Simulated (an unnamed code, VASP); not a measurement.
# TiO2 in two plane-wave programs

Wanted: the spread between two codes on one cell, functional and k mesh. The cell is taken from a series of runs on this material, whose earlier steps may have relaxed, scaled, displaced or heated it; both programs get it as it stands.

Main program and level: unnamed code; plane waves, with VASP 6.6.1 beside it; PBE.

## (1) Starting point

The cell holds 3 atoms: 1 Ti and 2 O. Cell: a = 2.989 Å, b = 2.989 Å, c = 28.308 Å, α = 90.0°, β = 90.0°, γ = 120.0°. Vacuum lies along c.

As a file:

```cif
data_structure
_symmetry_space_group_name_H-M 'P 1'
_symmetry_Int_Tables_number 1
_cell_length_a 2.9894
_cell_length_b 2.9894
_cell_length_c 28.3080
_cell_angle_alpha 90.000
_cell_angle_beta 90.000
_cell_angle_gamma 120.000
_cell_volume 219.09
loop_
_atom_site_label
_atom_site_type_symbol
_atom_site_fract_x
_atom_site_fract_y
_atom_site_fract_z
_atom_site_occupancy
Ti1 Ti 0.00000 0.00000 0.35326 1
O2 O 0.33333 0.66667 0.38734 1
O3 O 0.66667 0.33333 0.31917 1
```

## (2) VASP: zone-centre phonons, PBE

Second derivatives magnify differences that forces hide, and they need a tight electronic threshold.

Lines of VASP's logs that name or quote its potential files are left out.

INCAR

```
SYSTEM = TiO2
PREC = Accurate
ENCUT = 600
EDIFF = 1E-08
NELM = 120
ISMEAR = 0
SIGMA = 0.01
LREAL = .FALSE.
ALGO = Normal
GGA = PE
NBANDS = 18
LASPH = .TRUE.
LORBIT = 11
LWAVE = .FALSE.
LCHARG = .FALSE.
ISIF = 2
IBRION = 8
LEPSILON = .TRUE.
GGA_COMPAT = .FALSE.
EFERMI = MIDGAP
NELMDL = -8
KPAR = 2
```

POSCAR

```
TiO2
1.0
    2.9894192626      0.0000000000      0.0000000000
   -1.4947096313      2.5889130240      0.0000000000
    0.0000000000      0.0000000000     28.3080000000
Ti O
1 2
Direct
    0.0000000000      0.0000000000      0.3532570298
    0.3333333333      0.6666666667      0.3873407215
    0.6666666667      0.3333333333      0.3191733381
```

KPOINTS

```
Automatic mesh
0
Gamma
12 12 1
0 0 0
```

PAW data sets: Ti_sv and O (PBE family, release 64).

On the command line:

```
mpirun -np 2 vasp_std
```

Numbers of over 12 decimals in the logs are rounded to 6 here.

The program printed:

```text
[banner, memory and clock lines left out]
running    2 mpi-ranks, on    1 nodes
 distrk:  each k-point on    1 cores,    2 groups
 distr:  one band on    1 cores,    1 groups

 POSCAR found type information on POSCAR TiO
 POSCAR found :  2 types and       3 ions
 LDA part: xc-table for (Slater+PW92), standard interpolation
 POSCAR, INCAR and KPOINTS ok, starting setup
 FFT: planning ... GRIDC
 FFT: planning ... GRID_SOFT
 FFT: planning ... GRID
 WAVECAR not read
 entering main loop
       N       E                     dE             d eps       ncg     rms          rms(c)
DAV:   1     0.238270405966E+03    0.23827E+03   -0.12489E+04   836   0.119E+03
DAV:   2     0.381325032765E+01   -0.23446E+03   -0.22386E+03   910   0.300E+02
DAV:   3    -0.333326771686E+02   -0.37146E+02   -0.37015E+02  1040   0.124E+02
DAV:   4    -0.348096550253E+02   -0.14770E+01   -0.14747E+01   970   0.241E+01
DAV:   5    -0.348930790005E+02   -0.83424E-01   -0.83415E-01  1076   0.447E+00
DAV:   6    -0.348942035083E+02   -0.11245E-02   -0.11245E-02   976   0.569E-01
DAV:   7    -0.348942428091E+02   -0.39301E-04   -0.39300E-04  1112   0.869E-02
DAV:   8    -0.348942430565E+02   -0.24732E-06   -0.24735E-06   976   0.871E-03    0.219E+01
DAV:   9    -0.272936598048E+02    0.76006E+01   -0.50526E+01   906   0.805E+01    0.977E+00
DAV:  10    -0.267577131552E+02    0.53595E+00   -0.13454E+01   866   0.340E+01    0.703E+00
DAV:  11    -0.265689484537E+02    0.18876E+00   -0.24333E+00   752   0.186E+01    0.247E+00
DAV:  12    -0.265318099250E+02    0.37139E-01   -0.22060E-01   818   0.444E+00    0.163E+00
DAV:  13    -0.265134897901E+02    0.18320E-01   -0.22883E-02   830   0.170E+00    0.114E+00
DAV:  14    -0.265009614320E+02    0.12528E-01   -0.73365E-02   854   0.321E+00    0.241E-01
[...]
DAV:  24    -0.265011948023E+02   -0.19046E-04   -0.12372E-06   836   0.413E-03    0.611E-04
DAV:  25    -0.265011980013E+02   -0.31990E-05   -0.71329E-08   924   0.322E-03    0.671E-04
DAV:  26    -0.265012014444E+02   -0.34430E-05   -0.94994E-08   790   0.254E-03    0.348E-04
DAV:  27    -0.265012021681E+02   -0.72371E-06   -0.31396E-09   686   0.385E-04    0.104E-04
DAV:  28    -0.265012024975E+02   -0.32941E-06   -0.27862E-09   552   0.336E-04    0.712E-05
DAV:  29    -0.265012025505E+02   -0.53062E-07   -0.23555E-10   598   0.220E-04    0.234E-05
DAV:  30    -0.265012025752E+02   -0.24711E-07    0.68952E-11   502   0.747E-05    0.792E-06
DAV:  31    -0.265012025784E+02   -0.31305E-08    0.19546E-10   524   0.365E-05
   1 F= -.26501203E+02 E0= -.26501203E+02  d E =0.000000E+00
 Linear response reoptimize wavefunctions to high precision
DAV:   1    -0.265012025841E+02   -0.57553E-08    0.21247E-10   528   0.436E-05
DAV:   2    -0.265012025841E+02    0.36380E-10    0.22585E-10   496   0.133E-05
 Linear response G [H, r] |phi>, progress :
  Direction:   1
       N       E                     dE             d eps       ncg     rms
RMM:   1    -0.102614940841E+03   -0.10261E+03   -0.22784E+03   779   0.912E+02
RMM:   2    -0.916994850336E+02    0.10915E+02   -0.64014E+01  1259   0.737E+01
RMM:   3    -0.943484515967E+02   -0.26490E+01   -0.19631E+01  1642   0.248E+01
RMM:   4    -0.950214337453E+02   -0.67298E+00   -0.36086E+00  1806   0.102E+01
RMM:   5    -0.951544495961E+02   -0.13302E+00   -0.73480E-01  1815   0.476E+00
RMM:   6    -0.951906084069E+02   -0.36159E-01   -0.20413E-01  1833   0.249E+00
RMM:   7    -0.952014310586E+02   -0.10823E-01   -0.66052E-02  1815   0.127E+00
RMM:   8    -0.952046110441E+02   -0.31800E-02   -0.35071E-02  1821   0.712E-01
RMM:   9    -0.952056271238E+02   -0.10161E-02   -0.18689E-02  1818   0.401E-01
RMM:  10    -0.952060382797E+02   -0.41116E-03   -0.14868E-03  1848   0.247E-01
RMM:  11    -0.952062066999E+02   -0.16842E-03   -0.55435E-03  1837   0.148E-01
RMM:  12    -0.952062856777E+02   -0.78978E-04   -0.30811E-03  1816   0.941E-02
RMM:  13    -0.952063227412E+02   -0.37064E-04   -0.43064E-03  1788   0.609E-02
RMM:  14    -0.952063465979E+02   -0.23857E-04   -0.38136E-03  1751   0.413E-02
RMM:  15    -0.952063545040E+02   -0.79061E-05   -0.27920E-03  1718   0.280E-02
[...]
RMM:   1    -0.714740610157E+00   -0.71474E+00    0.71640E+00  1571   0.127E+02
RMM:   2    -0.690365562281E+00    0.24375E-01   -0.14787E-01  2613   0.370E+00    0.271E-01
RMM:   3    -0.688365414695E+00    0.20001E-02   -0.26934E-02  3130   0.102E+00    0.143E-01
RMM:   4    -0.687461979729E+00    0.90343E-03   -0.15174E-02  3299   0.515E-01    0.258E-02
RMM:   5    -0.688301015009E+00   -0.83904E-03   -0.28479E-03  3641   0.211E-01    0.240E-02
RMM:   6    -0.689285413784E+00   -0.98440E-03   -0.33891E-04  3393   0.851E-02    0.990E-03
RMM:   7    -0.689683135999E+00   -0.39772E-03   -0.10673E-04  3515   0.460E-02    0.578E-03
RMM:   8    -0.689551943543E+00    0.13119E-03   -0.44792E-05  3756   0.233E-02    0.155E-03
RMM:   9    -0.689421531640E+00    0.13041E-03   -0.20911E-05  3565   0.143E-02    0.295E-03
RMM:  10    -0.689522582945E+00   -0.10105E-03   -0.11573E-05  3409   0.912E-03    0.324E-04
RMM:  11    -0.689526067746E+00   -0.34848E-05   -0.95305E-06  3952   0.565E-03    0.206E-04
RMM:  12    -0.689529577378E+00   -0.35096E-05   -0.59403E-06  3884   0.372E-03    0.182E-04
RMM:  13    -0.689524654399E+00    0.49230E-05   -0.47030E-06  3868   0.259E-03    0.374E-04
[...]
RMM:   4    -0.100204365144E+01    0.12595E-02   -0.21217E-02  1302   0.666E-01    0.746E-02
RMM:   5    -0.100288020244E+01   -0.83655E-03   -0.38604E-03  1429   0.274E-01    0.396E-02
RMM:   6    -0.100385752303E+01   -0.97732E-03   -0.37836E-04  1413   0.100E-01    0.225E-02
RMM:   7    -0.100511471404E+01   -0.12572E-02   -0.14374E-04  1317   0.685E-02    0.137E-02
RMM:   8    -0.100476555290E+01    0.34916E-03   -0.55708E-05  1371   0.383E-02    0.290E-03
RMM:   9    -0.100471445806E+01    0.51095E-04   -0.24978E-05  1390   0.236E-02    0.201E-03
RMM:  10    -0.100469860962E+01    0.15848E-04    0.11262E-05  1439   0.156E-02    0.231E-03
RMM:  11    -0.100473209164E+01   -0.33482E-04   -0.27335E-06  1511   0.872E-03    0.104E-03
RMM:  12    -0.100475936585E+01   -0.27274E-04   -0.44145E-06  1463   0.624E-03    0.421E-04
RMM:  13    -0.100475634114E+01    0.30247E-05   -0.79062E-06  1539   0.457E-03    0.202E-04
RMM:  14    -0.100476409592E+01   -0.77548E-05    0.23751E-06  1542   0.312E-03    0.228E-04
[...]
RMM:  21    -0.100475969794E+01   -0.12093E-06    0.30045E-07  1605   0.385E-04    0.834E-06
RMM:  22    -0.100475965086E+01    0.47077E-07    0.23436E-07  1635   0.302E-04    0.326E-06
RMM:  23    -0.100475962879E+01    0.22070E-07    0.27922E-07  1721   0.237E-04    0.592E-06
RMM:  24    -0.100475963397E+01   -0.51817E-08    0.18176E-07  1638   0.192E-04    0.744E-06
RMM:  25    -0.100475967627E+01   -0.42301E-07    0.12545E-07  1586   0.157E-04    0.124E-05
RMM:  26    -0.100475967013E+01    0.61444E-08    0.10139E-07  1540   0.138E-04    0.560E-06
RMM:  27    -0.100475969718E+01   -0.27056E-07    0.60345E-08  1650   0.122E-04    0.616E-06
RMM:  28    -0.100475970520E+01   -0.80139E-08    0.56056E-08  1532   0.924E-05    0.171E-06
 first order change of Fermi-energy  -0.11190E-03
 force on displaced ion       1 direction 3 :   0.000  -0.000 -26.581
 Born effective charge ion    1 direction 3 :   0.000   0.000   0.780
 Linear response progress:
  Degree of freedom:   3/  4
       N       E                     dE             d eps       ncg     rms          rms(c)
RMM:   1    -0.371843247509E+00   -0.37184E+00    0.15534E-01  6136   0.399E+00
RMM:   2    -0.356512088116E+00    0.15331E-01   -0.16108E-02  5091   0.101E+00    0.179E-01
RMM:   3    -0.358596580221E+00   -0.20845E-02   -0.42949E-03  5901   0.344E-01    0.976E-02
RMM:   4    -0.360523610978E+00   -0.19270E-02   -0.11267E-03  5832   0.205E-01    0.257E-02
RMM:   5    -0.360860155409E+00   -0.33654E-03   -0.46589E-04  6683   0.959E-02    0.680E-03
RMM:   6    -0.360863973495E+00   -0.38181E-05   -0.98601E-05  6658   0.438E-02    0.415E-03
RMM:   7    -0.360822368949E+00    0.41605E-04   -0.23724E-05  6656   0.236E-02    0.182E-03
RMM:   8    -0.360835103394E+00   -0.12734E-04   -0.13363E-05  6733   0.131E-02    0.873E-04
RMM:   9    -0.360843350240E+00   -0.82468E-05    0.16777E-06  6861   0.718E-03    0.417E-04
RMM:  10    -0.360845157277E+00   -0.18070E-05   -0.25872E-06  6783   0.401E-03    0.144E-04
RMM:  11    -0.360843926615E+00    0.12307E-05   -0.86277E-07  6811   0.232E-03    0.731E-05
RMM:  12    -0.360843539789E+00    0.38683E-06   -0.96495E-07  6893   0.136E-03    0.530E-05
RMM:  13    -0.360843575909E+00   -0.36121E-07   -0.68630E-07  6895   0.787E-04    0.143E-05
RMM:  14    -0.360843558508E+00    0.17402E-07   -0.33475E-07  6960   0.463E-04    0.149E-05
RMM:  15    -0.360843531399E+00    0.27108E-07   -0.31150E-08  6997   0.270E-04    0.145E-05
RMM:  16    -0.360843457764E+00    0.73635E-07   -0.11899E-07  6585   0.168E-04    0.227E-05
RMM:  17    -0.360843424915E+00    0.32849E-07   -0.75336E-08  6546   0.105E-04    0.905E-06
RMM:  18    -0.360843418858E+00    0.60574E-08   -0.31635E-10  6863   0.628E-05    0.348E-06
 first order change of Fermi-energy  -0.32752E+00
 force on displaced ion       2 direction 1 :  -7.259   0.002   0.005
 Born effective charge ion    2 direction 1 :  -3.530  -0.000  -0.000
 Linear response progress:
  Degree of freedom:   4/  4
       N       E                     dE             d eps       ncg     rms          rms(c)
RMM:   1    -0.417528998934E+00   -0.41753E+00    0.13897E-01  1519   0.384E+00
RMM:   2    -0.401299603899E+00    0.16229E-01   -0.15094E-02  1323   0.886E-01    0.267E-01
RMM:   3    -0.402392092540E+00   -0.10925E-02   -0.26125E-03  1376   0.299E-01    0.144E-01
RMM:   4    -0.403514450203E+00   -0.11224E-02   -0.14008E-03  1329   0.234E-01    0.679E-02
RMM:   5    -0.403686075726E+00   -0.17163E-03   -0.43578E-04  1460   0.128E-01    0.262E-02
RMM:   6    -0.403493155890E+00    0.19292E-03   -0.14304E-04  1518   0.725E-02    0.112E-02
RMM:   7    -0.403454631776E+00    0.38524E-04   -0.67083E-05  1570   0.395E-02    0.108E-02
RMM:   8    -0.403343045698E+00    0.11159E-03   -0.12660E-05  1445   0.263E-02    0.394E-03
RMM:   9    -0.403357839505E+00   -0.14794E-04   -0.88324E-06  1561   0.136E-02    0.120E-03
RMM:  10    -0.403319585304E+00    0.38254E-04   -0.59335E-06  1462   0.994E-03    0.171E-03
RMM:  11    -0.403318304532E+00    0.12808E-05   -0.38765E-06  1568   0.570E-03    0.527E-04
RMM:  12    -0.403304678071E+00    0.13626E-04    0.25421E-06  1543   0.352E-03    0.237E-04
RMM:  13    -0.403302702915E+00    0.19752E-05   -0.13579E-06  1651   0.216E-03    0.285E-04
RMM:  14    -0.403302210468E+00    0.49245E-06    0.21574E-06  1577   0.128E-03    0.177E-04
RMM:  15    -0.403300603934E+00    0.16065E-05    0.11893E-06  1556   0.897E-04    0.601E-05
RMM:  16    -0.403300041780E+00    0.56215E-06    0.51901E-07  1630   0.474E-04    0.217E-05
RMM:  17    -0.403299849278E+00    0.19250E-06    0.42557E-07  1569   0.276E-04    0.366E-05
RMM:  18    -0.403299689145E+00    0.16013E-06    0.30726E-07  1515   0.187E-04    0.758E-06
RMM:  19    -0.403299631342E+00    0.57804E-07    0.27814E-07  1636   0.107E-04    0.929E-06
RMM:  20    -0.403299541515E+00    0.89827E-07    0.12570E-07  1513   0.770E-05    0.402E-06
RMM:  21    -0.403299551619E+00   -0.10105E-07    0.91807E-08  1539   0.530E-05    0.435E-06
RMM:  22    -0.403299528422E+00    0.23197E-07    0.77090E-08  1509   0.420E-05    0.110E-06
RMM:  23    -0.403299521996E+00    0.64267E-08    0.36135E-08  1635   0.237E-05    0.104E-06
 first order change of Fermi-energy  -0.19883E+01
 force on displaced ion       2 direction 3 :   0.000   0.000 -16.501
 Born effective charge ion    2 direction 3 :   0.000  -0.000  -0.390
 Born effective charges drift removed
 Linear response finished
```

(Continued in part 2 of 2.)

[Lines on the potential files, build, host, timing and source positions are cut from VASP's logs without a mark.]

[Logs are printed without paths, hosts, clocks, repeated set-up lines and the standing remarks that a program may print on its own settings, such as how far it seeks lower states.]

[Hosts, paths, dates, database ids (printed as entryN), source tags and the programs' standing remarks are cut or masked in the printed files.]

[VASP runs that did not converge can be left out without a line of their own.]
